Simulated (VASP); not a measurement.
# Li (Fm-3m) in VASP: notebook

Runs on Li. Level: BLYP. Tasks: single point.

Program: VASP 6.6.1. These are calculated values, not measurements. Logs are shortened: lines on timing, memory, paths and dates and some standing lists are left out, and cuts for length are marked.

**1. The cell of the first run**

It takes space group Fm-3m (No. 225, cubic). Conventional cell: a = 4.422 Å, b = 4.422 Å, c = 4.422 Å, α = 90.00°, β = 90.00°, γ = 90.00°. Within 4.1 Å of Li (site symmetry m-3m) lie 12 Li at 3.13 Å.

This isn't the form of Li at room conditions, which is bcc.

**2. Single point, BLYP (21.62 Å³/atom)**

Input file INCAR:

```
  PREC = Accurate
  ENCUT = 520
  EDIFF = 1E-6
  ISMEAR = -1
  SIGMA = 0.1
  LREAL = F
  LASPH = T
  NELM = 100
  ALGO = Normal
  ISIF = 2
  LWAVE = F
  LCHARG = F
  GGA = B5
  ALDAX = 1.0
  AGGAX = 1.0
  AGGAC = 1.0
  ALDAC = 0.0
  NBANDS = 8
```

Input file KPOINTS:

```
Automatic mesh
0
Gamma
  14 14 14
```

Input file POSCAR:

```
Li
1.0
    0.0000000000      2.2111400127      2.2111400127
    2.2111400127      0.0000000000      2.2111400127
    2.2111400127      2.2111400127      0.0000000000
Li
1
Direct
    0.0000000000      0.0000000000      0.0000000000
```

Potentials or basis: VASP PAW PBE potentials, release 64 (Li_sv).

On the command line:

```bash
cat potpaw_PBE.64/Li_sv/POTCAR > POTCAR
mpirun -np 1 vasp_std > vasp.out
```

OUTCAR:

```text
PREC = Accurate
   ENCUT = 520
   EDIFF = 1E-6
   ISMEAR = -1
   LREAL = F
   LASPH = T
   NELM = 100
   ISIF = 2
   GGA = B5

 ion  position               nearest neighbor table
   1  0.000  0.000  0.000-

  LATTYP: Found a face centered cubic cell.
 ALAT       =     4.4222800254

  Lattice vectors:

 A1 = (   0.0000000000,   2.2111400127,   2.2111400127)
 A2 = (   2.2111400127,   0.0000000000,   2.2111400127)
 A3 = (   2.2111400127,   2.2111400127,   0.0000000000)

Analysis of symmetry for initial positions (statically):
=====================================================================
 Subroutine PRICEL returns:
 Original cell was already a primitive cell.

 Routine SETGRP: Setting up the symmetry group for a
 face centered cubic supercell.

 Subroutine GETGRP returns: Found 48 space group operations
 (whereof 48 operations were pure point group operations)
 out of a pool of 48 trial point group operations.

The static configuration has the point symmetry O_h .

Analysis of symmetry for dynamics (positions and initial velocities):
=====================================================================
 Subroutine PRICEL returns:
 Original cell was already a primitive cell.

 Routine SETGRP: Setting up the symmetry group for a
 face centered cubic supercell.

 Subroutine GETGRP returns: Found 48 space group operations
 (whereof 48 operations were pure point group operations)
 out of a pool of 48 trial point group operations.

The dynamic configuration has the point symmetry O_h .

 Subroutine INISYM returns: Found 48 space group operations
 (whereof 48 operations are pure point group operations),
 and found     1 'primitive' translations

----------------------------------------------------------------------------------------

                                     Primitive cell

  volume of cell :      21.6211

  direct lattice vectors                    reciprocal lattice vectors
     0.000000000  2.211140013  2.211140013    -0.226127698  0.226127698  0.226127698
     2.211140013  0.000000000  2.211140013     0.226127698 -0.226127698  0.226127698
     2.211140013  2.211140013  0.000000000     0.226127698  0.226127698 -0.226127698

  length of vectors
     3.127024194  3.127024194  3.127024194     0.391664661  0.391664661  0.391664661

  position of ions in fractional coordinates (direct lattice)
     0.000000000  0.000000000  0.000000000

  ion indices of the primitive-cell ions
   primitive index   ion index
                 1           1

----------------------------------------------------------------------------------------

 KPOINTS: Automatic mesh

Automatic generation of k-mesh.
 Grid dimensions read from file:
 generate k-points for:   14   14   14

 Generating k-lattice:

  Cartesian coordinates                     Fractional coordinates (reciprocal lattice)
    -0.016151978  0.016151978  0.016151978     0.071428571  0.000000000  0.000000000
     0.016151978 -0.016151978  0.016151978     0.000000000  0.071428571  0.000000000
     0.016151978  0.016151978 -0.016151978     0.000000000  0.000000000  0.071428571

  Length of vectors
     0.027976047  0.027976047  0.027976047

  Shift w.r.t. Gamma in fractional coordinates (k-lattice)
     0.000000000  0.000000000  0.000000000

 Subroutine IBZKPT returns following result:
 ===========================================

 Found    104 irreducible k-points:

 Following reciprocal coordinates:
            Coordinates               Weight
  0.000000  0.000000  0.000000      1.000000
  0.071429  0.000000  0.000000      8.000000
  0.142857  0.000000  0.000000      8.000000
  0.214286  0.000000  0.000000      8.000000
  0.285714  0.000000  0.000000      8.000000
  0.357143  0.000000  0.000000      8.000000
[... 16 lines left out ...]
  0.214286  0.142857  0.000000     24.000000
  0.285714  0.142857  0.000000     24.000000
 [... further k-points ...]
   k-points           NKPTS =    104   k-points in BZ     NKDIM =    104   number of bands    NBANDS=      8
   number of dos      NEDOS =    301   number of ions     NIONS =      1
   total plane-waves  NPLWV =  13824
   dimension x,y,z NGX =    24 NGY =   24 NGZ =   24
   dimension x,y,z NGXF=    48 NGYF=   48 NGZF=   48
   ions per type =               1
   NGX,Y,Z   is equivalent  to a cutoff of  12.76, 12.76, 12.76 a.u.
   NGXF,Y,Z  is equivalent  to a cutoff of  25.52, 25.52, 25.52 a.u.
 SYSTEM =  unknown system
   PREC   = accura    normal or accurate (medium, high low for compatibility)
   ISTART =      0    job   : 0-new  1-cont  2-samecut
   ICHARG =      2    charge: 1-file 2-atom 10-const
   ISPIN  =      1    spin polarized calculation?
   LNONCOLLINEAR =      F non collinear calculations
   LSORBIT =      F    spin-orbit coupling
   LASPH  =      T    aspherical Exc in radial PAW
   ENCUT  =  520.0 eV  38.22 Ry    6.18 a.u.   5.81  5.81  5.81*2*pi/ulx,y,z
   NELM   =    100;   NELMIN=  2; NELMDL= -5     # of ELM steps
   EDIFF  = 0.1E-05   stopping-criterion for ELM
   LREAL  =      F    real-space projection
   EDIFFG = 0.1E-04   stopping-criterion for IOM
   NSW    =      0    number of steps for IOM
   IBRION =     -1    ionic relax: 0-MD 1-quasi-New 2-CG
   NFREE  =      0    steps in history (QN), initial steepest desc. (CG)
   ISIF   =      2    stress and relaxation
   ISYM   =      2    0-nonsym 1-usesym 2-fastsym
   POTIM  = 0.5000    time-step for ionic-motion
   TEBEG  =    0.0;   TEEND  =   0.0 temperature during run
   PSTRESS=    0.0 pullay stress
   NELECT =       3.0000    total number of electrons
   NUPDOWN=      -1.0000    fix difference up-down
   EMIN   =  10.00;   EMAX   =-10.00  energy-range for DOS
   EFERMI =   0.00;   METHOD = LEGACY
   ISMEAR =    -1;   SIGMA  =   0.10  broadening in eV -4-tet -1-fermi 0-gaus
   EFERMI_NEDOS =   21; number of points for ismear=-14 and -15
   IALGO  =     38    algorithm
   IMIX   =      4    mixing-type and parameters
     AMIX     =   0.40;   BMIX     =  1.00
     AMIX_MAG =   1.60;   BMIX_MAG =  1.00
  volume/ion in A,a.u.               =      21.62       145.91
  Fermi-wavevector in a.u.,A,eV,Ry     =   0.847531  1.601602  9.773188  0.718309
  Thomas-Fermi vector in A             =   1.963052
   LORBIT       =      0    0 simple, 1 ext, 2 COOP (PROOUT), +10 PAW based schemes
   GGA     = B5    functional components
   LHFCALC =     F    Hartree Fock is set to
   AEXX    =    0.0000 exact exchange contribution
   IVDW    =     0    specifies the selected vdW correction
   LEPSILON=     F    determine dielectric tensor
   LRPA    =     F    only Hartree local field effects (RPA)
 non-spin polarized calculation
  energy-cutoff  :      520.00
  volume of cell :       21.62
 maximum number of plane-waves:       595
   NGX = 11   NGY = 11   NGZ = 11

 number of electron       3.0000008 magnetization

 Free energy of the ion-electron system (eV)
  ---------------------------------------------------
  ext. energy  EPLUGINS =         0.00000000
  ---------------------------------------------------
  free energy    TOTEN  =        -1.57471172 eV

  energy without entropy =       -1.55981548  energy(sigma->0) =       -1.56726360

 E-fermi :   0.8500     XC(G=0):  -6.4922

 val. band max:        0.7572600196   @ k =   0.5000   0.2143   0.0714
 cond. band min:       0.8627861701   @ k =   0.5000   0.3571   0.1429
 fundamental gap:      0.1055261506
 Fermi energy:         0.8500231282

 k-point     1 :       0.0000    0.0000    0.0000
  band No.  band energies     occupation
      1     -46.4707      2.00000
      2      -2.5823      2.00000
      3      14.2917      0.00000
      4      14.2917      0.00000
      5      14.2920      0.00000
      6      18.4204      0.00000
      7      18.4204      0.00000
      8      18.4205      0.00000

 k-point     2 :       0.0714    0.0000    0.0000
  band No.  band energies     occupation
      1     -46.4701      2.00000
      2      -2.4942      2.00000
      3      13.4369      0.00000
      4      14.1157      0.00000
      5      14.1160      0.00000
      6      17.6415      0.00000
      7      18.7419      0.00000
      8      18.7420      0.00000

 k-point     3 :       0.1429    0.0000    0.0000
  band No.  band energies     occupation
      1     -46.4682      2.00000
      2      -2.2289      2.00000
      3      11.5394      0.00000
      4      13.7325      0.00000
      5      13.7327      0.00000
      6      17.5722      0.00000
      7      19.3754      0.00000
      8      19.3755      0.00000

 k-point     4 :       0.2143    0.0000    0.0000
  band No.  band energies     occupation
      1     -46.4656      2.00000
      2      -1.7873      2.00000
      3       9.4510      0.00000
      4      13.3410      0.00000
      5      13.3413      0.00000
      6      17.8807      0.00000
      7      19.2236      0.00000
      8      19.2237      0.00000

 k-point     5 :       0.2857    0.0000    0.0000
  band No.  band energies     occupation
      1     -46.4626      2.00000
      2      -1.1748      2.00000
      3       7.4681      0.00000
      4      13.0349      0.00000
      5      13.0352      0.00000
      6      18.0584      0.00000
      7      18.3497      0.00000
      8      18.3498      0.00000
[... 177 lines left out ...]
 k-point    22 :       0.1429    0.1429    0.0000
  band No.  band energies     occupation
      1     -46.4674      2.00000
      2      -2.1090      2.00000
      3      12.3233      0.00000
      4      12.3235      0.00000
      5      14.1922      0.00000
      6      15.0450      0.00000
      7      17.6944      0.00000
      8      21.1726      0.00000

 k-point    23 :       0.2143    0.1429    0.0000
  band No.  band energies     occupation
      1     -46.4654      2.00000
      2      -1.7825      2.00000
      3      10.9086      0.00000
      4      11.7606      0.00000
      5      13.9600      0.00000
      6      14.9899      0.00000
      7      16.5064      0.00000
      8      21.8994      0.00000

 k-point    24 :       0.2857    0.1429    0.0000
  band No.  band energies     occupation
      1     -46.4629      2.00000
      2      -1.2792      2.00000
      3       8.9519      0.00000
      4      11.3738      0.00000
      5      13.3586      0.00000
      6      14.8887      0.00000
      7      16.7847      0.00000
      8      21.5459      0.00000

 [... further k-points ...]
[... 5 lines left out ...]
  --------------------------------------------------------------------------------------
  -------------------------------------------------------------------------------------
  Total       -0.1374508     -0.1374508     -0.1374508     -0.0000000     -0.0000000      0.0000000
  in kB      -10.1854234    -10.1854234    -10.1854234     -0.0000000     -0.0000000      0.0000000
  external PRESSURE =     -10.1854234 kB  Pullay stress =       0.0000000 kB

 VOLUME and BASIS-vectors are now :
 -----------------------------------------------------------------------------
  energy-cutoff  :      520.00
  volume of cell :       21.62
      direct lattice vectors                 reciprocal lattice vectors
     0.000000000  2.211140013  2.211140013    -0.226127698  0.226127698  0.226127698
     2.211140013  0.000000000  2.211140013     0.226127698 -0.226127698  0.226127698
     2.211140013  2.211140013  0.000000000     0.226127698  0.226127698 -0.226127698

 POSITION                                       TOTAL-FORCE (eV/Angst)
 -----------------------------------------------------------------------------------
      0.00000      0.00000      0.00000        -0.000000     -0.000000     -0.000000
 -----------------------------------------------------------------------------------
    total drift:                               -0.000000      0.000000     -0.000000

  FREE ENERGIE OF THE ION-ELECTRON SYSTEM (eV)
  ---------------------------------------------------
  free  energy   TOTEN  =        -1.5747117197 eV

  energy  without entropy=       -1.5598154838  energy(sigma->0) =       -1.56726360
```

It took 6.2 s on 1 thread of Intel Xeon Platinum 8488C (Sapphire Rapids), shared host; peak memory 0.13 GiB.

Results:

- Free energy: -1.5747 eV
- Band gap on the k mesh: zero (an odd number of electrons rules out a gap without spin polarisation)

Caveat: the cutoff is under 1.25 times the usual one of these potentials, so pressure, stress and relaxed cells hold a basis-set (Pulay) error; the PAW data sets were made with another functional, which shifts forces and pressure a little.

**3. Single point, BLYP (22.42 Å³/atom)**

This run uses another cell than the first one, of 22.42 Å³/atom.

Input file INCAR:

```
SYSTEM = Li
AGGAC = 1.0
AGGAX = 1.0
ALDAC = 0.0
ALDAX = 1.0
ALGO = Normal
EDIFF = 1E-7
ENCUT = 520
GGA = B5
ISIF = 2
ISMEAR = -1
LASPH = .TRUE.
LCHARG = .TRUE.
LELF = .TRUE.
LREAL = .FALSE.
LVHAR = .TRUE.
LWAVE = .FALSE.
NBANDS = 8
NELM = 60
PREC = Accurate
SIGMA = 0.1
```

Input file KPOINTS:

```
k-points
0
G
  14 14 14
  0 0 0
```

Input file POSCAR:

```
Li
1.0
    0.0000000000      2.2381077926      2.2381077926
    2.2381077926      0.0000000000      2.2381077926
    2.2381077926      2.2381077926      0.0000000000
Li
1
Direct
    0.0000000000      0.0000000000      0.0000000000
```

Potentials or basis: VASP PAW PBE potentials, release 64 (Li_sv).

On the command line:

```bash
cat potpaw_PBE.64/Li_sv/POTCAR > POTCAR
mpirun -np 1 vasp_std > vasp.out
```

OUTCAR:

```text
SYSTEM = Li
   EDIFF = 1E-7
   ENCUT = 520
   GGA = B5
   ISIF = 2
   ISMEAR = -1
   LASPH = .TRUE.
   LREAL = .FALSE.
   NELM = 60
   PREC = Accurate

 ion  position               nearest neighbor table
   1  0.000  0.000  0.000-

  LATTYP: Found a face centered cubic cell.
 ALAT       =     4.4762155852

  Lattice vectors:

 A1 = (   0.0000000000,   2.2381077926,   2.2381077926)
 A2 = (   2.2381077926,   0.0000000000,   2.2381077926)
 A3 = (   2.2381077926,   2.2381077926,   0.0000000000)

Analysis of symmetry for initial positions (statically):
[... 434 lines left out ...]
      3       8.6560      0.00000
      4      11.0171      0.00000
      5      12.9252      0.00000
      6      14.4743      0.00000
      7      16.3151      0.00000
      8      20.9564      0.00000

 [... further k-points ...]
[... 5 lines left out ...]
  --------------------------------------------------------------------------------------
  -------------------------------------------------------------------------------------
  Total       -0.1930668     -0.1930668     -0.1930668     -0.0000000     -0.0000000      0.0000000
  in kB      -13.7957444    -13.7957444    -13.7957444     -0.0000000     -0.0000000      0.0000000
  external PRESSURE =     -13.7957444 kB  Pullay stress =       0.0000000 kB

 VOLUME and BASIS-vectors are now :
 -----------------------------------------------------------------------------
  energy-cutoff  :      520.00
  volume of cell :       22.42
      direct lattice vectors                 reciprocal lattice vectors
     0.000000000  2.238107793  2.238107793    -0.223403002  0.223403002  0.223403002
     2.238107793  0.000000000  2.238107793     0.223403002 -0.223403002  0.223403002
     2.238107793  2.238107793  0.000000000     0.223403002  0.223403002 -0.223403002

 POSITION                                       TOTAL-FORCE (eV/Angst)
 -----------------------------------------------------------------------------------
      0.00000      0.00000      0.00000        -0.000000     -0.000000     -0.000000
 -----------------------------------------------------------------------------------
    total drift:                               -0.000000      0.000000     -0.000000

  FREE ENERGIE OF THE ION-ELECTRON SYSTEM (eV)
  ---------------------------------------------------
  free  energy   TOTEN  =        -1.5692681306 eV

  energy  without entropy=       -1.5541388879  energy(sigma->0) =       -1.56170351
```

stdout:

```text
POSCAR found type information on POSCAR Li
 POSCAR found :  1 types and       1 ions
 scaLAPACK will be used
 -----------------------------------------------------------------------------
|                                                                             |
|                                                                             |
|     You enforced a specific xc type in the INCAR file but a different       |
|     I HOPE YOU KNOW WHAT YOU ARE DOING!                                     |
|                                                                             |
 -----------------------------------------------------------------------------

 LDA part: xc-table for (Slater(with rela. corr.)+VWN5), standard interpolation
 POSCAR, INCAR and KPOINTS ok, starting setup
 FFT: planning ... GRIDC
 FFT: planning ... GRID_SOFT
 FFT: planning ... GRID
 WAVECAR not read
 entering main loop
```

It took 6.4 s on 1 thread of Intel Xeon Platinum 8488C (Sapphire Rapids), shared host; peak memory 0.13 GiB.

Results:

```
Free energy            : -1.5693 eV
Band gap on the k mesh : zero (an odd number of electrons rules out a gap without spin polarisation)
```

Caveat: the cutoff is under 1.25 times the usual one of these potentials, so pressure, stress and relaxed cells hold a basis-set (Pulay) error; the PAW data sets were made with another functional, which shifts forces and pressure a little.
